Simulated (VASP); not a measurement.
Here is the system:

```
MnSi
1.0
    4.48425     0.00000     0.00000
    0.00000     4.48425     0.00000
    0.00000     0.00000     4.48425
Mn Si
4 4
Cartesian
  1.63020   0.61192   3.87233
  0.61192   3.87233   1.63020
  3.87233   1.63020   0.61192
  2.85405   2.85405   2.85405
  2.93369   3.79269   0.69156
  3.79269   0.69156   2.93369
  0.69156   2.93369   3.79269
  1.55056   1.55056   1.55056
```

Level of theory: PBE GGA, VASP's PBE PAW potentials (set 64) (plane waves; VASP). Numerical set-up: 300 eV cut-off, 5×5×5 Γ-centred mesh, Fermi-Dirac smearing of 0.050 eV, potentials Mn_pv Si.

At this cut-off the stress carries a Pulay error, which pulls relaxed volumes low. The run has a spin-polarised start. Other spin orders were not tried in this run.

Predict the cell moment, energy per atom (σ→0), pressure, largest force, band gap (on the k-mesh) with the smallest direct gap where there is one.

The band gap (on the k-mesh) comes out as none (metal, semimetal or under 0.01 eV) and the cell moment is 3.74 μB. The energy per atom (σ→0) is -7.674 eV/atom and the pressure is 4.14 GPa. The largest force is 0.00387 Ry/bohr.

Give the moment on each site (PAW-sphere projection).

```tsv
site	moment (μB)
Mn1	0.99
Mn2	0.99
Mn3	0.99
Mn4	0.99
Si5	-0.04
Si6	-0.04
Si7	-0.04
Si8	-0.04
```

The structure comes from a computed database's MnSi entry (P2_13); how it stands against other phases isn't given here. The cell was not relaxed at this level.
